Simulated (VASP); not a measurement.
Calculation: LDA (Ceperley-Alder, Perdew-Zunger), VASP's LDA PAW potentials (set 64) (plane waves; VASP).

Input for VASP

**INCAR**
```
ALGO = Normal   ! blocked Davidson
LMAXMIX = 4
ENCUT = 620
SYSTEM = PbO
LCHARG = .False.
NELM = 100
EDIFF = 1E-6
LASPH = .True.
PREC = Accurate
IBRION = 2   ! conjugate gradients
LREAL = .False.   ! projection in real space or not
SIGMA = 0.05
NSW = 40   ! most ionic steps
ISIF = 3   ! ions, shape and volume
ISMEAR = 0   ! Gaussian
EDIFFG = -0.02
LWAVE = .False.
PSTRESS = 100
```

File KPOINTS:
```
Automatic mesh
0
Gamma
6 6 5
0 0 0
```

POSCAR:
```
PbO
1
    3.9206380104     0.0000000000     0.0000000000
    0.0000000000     3.9206380104     0.0000000000
    0.0000000000     0.0000000000     4.3782473793
Pb O
2 2
Direct
  0.5000000000   0.0000000000   0.7332376529
  0.0000000000   0.5000000000   0.2667623471
  0.5000000000   0.5000000000   0.0000000000
  0.0000000000   0.0000000000   0.0000000000
```

POTCAR, in this order: Pb_d O (LDA.64 set). Program: vasp_std.

Energy and stress use the plane-wave basis of the starting cell.

Problem. Estimate the energy per atom (σ→0), volume per atom.

Solution. 
| Item | Result |
|---|---|
| energy per atom (σ→0) | -6.021 eV/atom |
| volume per atom | 15.70 Å³/atom |

OSZICAR:
```
...
  12 F= -.20162589E+02 E0= -.20162589E+02  d E =-.411093E-03
       N       E                     dE             d eps       ncg     rms          rms(c)
DAV:   1    -0.240828528022E+02    0.40474E-02   -0.10624E-01  2248   0.286E+00    0.169E-01
DAV:   2    -0.240822038944E+02    0.64891E-03   -0.31646E-03  2152   0.649E-01    0.480E-02
DAV:   3    -0.240821129197E+02    0.90975E-04   -0.28525E-04  1912   0.351E-01    0.195E-02
DAV:   4    -0.240821034245E+02    0.94952E-05   -0.78893E-05  2208   0.126E-01    0.660E-03
DAV:   5    -0.240821033750E+02    0.49502E-07   -0.94160E-06  2008   0.382E-02
  13 F= -.20162656E+02 E0= -.20162656E+02  d E =-.667776E-04
```

The compound is PbO in the litharge structure. This run relaxes it under an external pressure of 10 GPa. F and E0 in OSZICAR therefore include the pV term (they are enthalpies), while the energy per atom in the table leaves it out. Symmetry was kept, so distortions that lower it aren't found.
